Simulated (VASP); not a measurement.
VASP runs on Ga (space group Cmce) share one base input (PBE GGA, plane waves, VASP's PBE PAW potentials (set 64)) and change the settings named in each case.

### KPOINTS
```
Automatic mesh
0
Gamma
7 7 6
0 0 0
```

**POSCAR**
```
Ga
4.5072120
  0.4864503822  -0.8339348138   0.0000000000
  0.4864503822   0.8339348138   0.0000000000
  0.0000000000   0.0000000000   1.0000000000
Ga
4
direct
  0.6557000000   0.3443000000   0.4154000000
  0.3443000000   0.6557000000   0.5846000000
  0.8443000000   0.1557000000   0.9154000000
  0.1557000000   0.8443000000   0.0846000000
```

### INCAR
```
SYSTEM=Ga
PREC=Accurate; ENCUT=300; LREAL=.FALSE.
LASPH=.TRUE.
EDIFF=1E-6; NELM=100; ALGO=Normal
LMAXMIX=4
ISMEAR=0; SIGMA=0.272
GGA=PE
ISIF=2
LWAVE=.FALSE.; LCHARG=.FALSE.
```

POTCAR, in this order: Ga_d (PBE.64 set). Program: vasp_std.

| change | E (eV/atom) | P (GPa) | largest force (eV/Å) | −TS (eV) |
|---|---|---|---|---|
| base run | -2.8777 | 5.42 | 0.044 | -0.0256 |
| GGA removed, POTCAR Ga_d (LDA.64 set) | -3.6069 | -0.83 | 0.006 | -0.0274 |
| GGA_COMPAT = .FALSE., LNONCOLLINEAR = .TRUE., LSORBIT = .TRUE., MAGMOM = 0.0 0.0 0.0 0.0 0.0 0.0 0.0 0.0 0.0 0.0 0.0 0.0, program vasp_ncl | -2.8837 | 5.49 | 0.045 | -0.0255 |
| KPOINTS 4×4×3 Γ-centred mesh | -2.9049 | 5.76 | 0.070 | -0.0329 |
 Energies of different potentials or functionals have different zeros.

The structure comes from a computed database's Ga entry; how it stands against other phases isn't given here. The cell was not relaxed at this level.
